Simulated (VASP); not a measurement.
A VASP 6.6.1 single-point calculation on TlPbCl$_{3}$

INCAR

```
LWAVE = .FALSE.
LCHARG = .FALSE.
ISMEAR = -1
NELM = 100
LASPH = .FALSE.
ISIF = 2
NBANDS = 32
GGA = PE
SIGMA = 0.02
ALGO = Fast
PREC = Accurate
EDIFF = 1E-7
LREAL = .FALSE.
ENCUT = 520
IBRION = -1
NSW = 0
```

KPOINTS

```
KPOINTS created by Atomic Simulation Environment
0
Gamma
4 4 4
0 0 0
```

POSCAR

```
Tl Pb Cl
 1.0000000000000000
     5.7381711168000002    0.0000000000000000    0.0000000000000000
     0.0000000000000000    5.7381711168000002    0.0000000000000000
     0.0000000000000000    0.0000000000000000    5.7381711168000002
 Tl  Pb  Cl
   1   1   3
Cartesian
  0.0000000000000000  0.0000000000000000  0.0000000000000000
  2.8690855584000001  2.8690855584000001  2.8690855584000001
  2.8690855584000001  2.8690855584000001  0.0000000000000000
  2.8690855584000001  0.0000000000000000  2.8690855584000001
  0.0000000000000000  2.8690855584000001  2.8690855584000001
```

The recommended PBE PAW datasets give the neutral cell 48 valence electrons.

Command

```
mpirun -np 1 vasp_std
```

Task: How does this run end, and what does it give?

Result: It converged. Results: gap between bands v and c on the k mesh 2.09 eV; least direct gap on the k mesh 2.30 eV; pressure -0.6 GPa. Band v is the last that the valence electrons fill when counted band by band, and c is the next.

OSZICAR

```
N       E                     dE             d eps       ncg     rms          rms(c)
DAV:   1     0.415195126490E+03    0.41520E+03   -0.21459E+04   640   0.136E+03
DAV:   2     0.313695719741E+02   -0.38383E+03   -0.36195E+03   720   0.332E+02
DAV:   3    -0.165445889171E+02   -0.47914E+02   -0.47177E+02   832   0.117E+02
DAV:   4    -0.179301540443E+02   -0.13856E+01   -0.13841E+01   752   0.248E+01
DAV:   5    -0.179783424552E+02   -0.48188E-01   -0.48183E-01   904   0.437E+00    0.520E+00
RMM:   6    -0.166481251056E+02    0.13302E+01   -0.19066E+00   694   0.505E+00    0.308E+00
RMM:   7    -0.165011820531E+02    0.14694E+00   -0.11214E+00   797   0.383E+00    0.213E+00
RMM:   8    -0.164928298796E+02    0.83522E-02   -0.18188E-01   766   0.274E+00    0.838E-01
RMM:   9    -0.164779392293E+02    0.14891E-01   -0.37239E-02   846   0.110E+00    0.479E-01
RMM:  10    -0.164792587701E+02   -0.13195E-02   -0.26300E-02   832   0.702E-01    0.347E-01
RMM:  11    -0.164789454402E+02    0.31333E-03   -0.37367E-03   882   0.388E-01    0.171E-01
RMM:  12    -0.164787982391E+02    0.14720E-03   -0.10488E-03   831   0.178E-01    0.185E-02
RMM:  13    -0.164788251075E+02   -0.26868E-04   -0.23175E-04   976   0.976E-02    0.291E-02
RMM:  14    -0.164788216371E+02    0.34704E-05   -0.43379E-05   923   0.382E-02    0.114E-02
RMM:  15    -0.164788230472E+02   -0.14101E-05   -0.87391E-06   885   0.162E-02    0.326E-03
RMM:  16    -0.164788233065E+02   -0.25927E-06   -0.12796E-06   743   0.641E-03    0.132E-03
RMM:  17    -0.164788233766E+02   -0.70106E-07   -0.22966E-07   546   0.305E-03
   1 F= -.16478823E+02 E0= -.16478823E+02  d E =-.592200E-12
```

On sound settings PBE gives a gap of 2.09 eV on its mesh and a pressure of -0.6 GPa for the intended cell.

Timing: the VASP run behind this (5 atoms in its input) took 66 s of wall time on one MPI rank of Intel Xeon Platinum 8488C. The host was shared with other jobs.
